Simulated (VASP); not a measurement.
Crystal: Ge3P4.

```
Ge P
1.0
     3.27686    0.00000    0.00000
    -1.63843    2.83784    0.00000
     0.00000    0.00000   12.92996
Ge P
3 4
Direct
  0.00000 0.00000 0.24493
  0.00000 0.00000 0.75507
  0.00000 0.00000 0.50000
  0.33333 0.66667 0.37138
  0.66667 0.33333 0.62862
  0.66667 0.33333 0.87527
  0.33333 0.66667 0.12473
```

The cell was built by a generator and needn't be a form met in nature.

```yaml
Program: VASP 6.6.1
Task: relaxation of cell and atoms
Functional: PBE
Potentials_or_basis: VASP PAW PBE potentials, release 64 (Ge_d, P)
Cutoff: 520 eV
k_mesh: 5 × 5 × 1
Occupations: gaussian, width 0.15 eV
Spin: no spin polarisation
```

At the start: pressure 10.0 GPa; volume 17.18 Å³/atom.

Q: Where does the relaxation end?

A: Over 21 steps the energy falls by 151.1 meV/atom and the volume is 20.86 Å³/atom (+21.5 %); space group P-3m1 (No. 164, to 0.05 Å).

The path:
| step | energy change (eV) | largest force (eV/Å) | pressure (GPa) | volume (Å³) |
| --- | --- | --- | --- | --- |
| 1 | 0.0000 | 1.2021 | 9.97 | 120.24 |
| 2 | -0.5353 | 0.9560 | -2.98 | 139.79 |
| 3 | -0.5629 | 1.0014 | -1.42 | 135.79 |
| 4 | -0.5626 | 1.0095 | 0.00 | 135.29 |
| 5 | -0.7130 | 0.6349 | -0.52 | 135.98 |
| 6 | -0.8393 | 0.4367 | 0.94 | 137.02 |
| 7 | -0.8824 | 0.8457 | 5.04 | 139.11 |
| 8 | -0.9335 | 0.3635 | 2.75 | 138.02 |
| 9 | -1.0274 | 0.2940 | 0.26 | 146.32 |
| 10 | -1.0246 | 0.2717 | -0.46 | 150.25 |
| 11 | -0.9510 | 0.4208 | -3.00 | 158.34 |
| 12 | -1.0195 | 0.2596 | -1.96 | 151.47 |
| 13 | -1.0240 | 0.2662 | -0.63 | 150.58 |
| 14 | -1.0220 | 0.2597 | -2.96 | 151.02 |
| 15 | -0.9526 | 0.6939 | 4.32 | 140.44 |
| 16 | -1.0464 | 0.1236 | 0.49 | 147.31 |
| 17 | -1.0461 | 0.1401 | -0.58 | 147.67 |
| 18 | -1.0464 | 0.1289 | 0.33 | 147.43 |
| 19 | -1.0463 | 0.1351 | -0.61 | 147.56 |
| 20 | -1.0526 | 0.0888 | 0.10 | 147.03 |
| 21 | -1.0579 | 0.0137 | 0.23 | 146.03 |

Final structure:
```
Ge P
1.0
     3.45733    0.00000    0.00000
    -1.72867    2.99414    0.00000
     0.00000    0.00000   14.10703
Ge P
3 4
Direct
  0.00000 0.00000 0.22223
  0.00000 0.00000 0.77777
  0.00000 0.00000 0.50000
  0.33333 0.66667 0.39004
  0.66667 0.33333 0.60996
  0.66667 0.33333 0.86625
  0.33333 0.66667 0.13375
```

Caveat: the k mesh is coarse (spacing up to 0.49 Å⁻¹), so the values aren't converged; the volume moved by over 15 % at a fixed basis, so the end points are rough; this functional lacks dispersion, which binds the layers, so the pressure and a relaxed spacing across them are unreliable, and here the layers came unbound.

The PBE cell relaxation behind this (7 atoms in its input) needed 4.9 min of wall time on one MPI rank of Intel Xeon Platinum 8175M (Skylake/Cascade Lake). The command was `mpirun -np 1 vasp_std > vasp.out`. The host was shared with other jobs, which can slow a run.
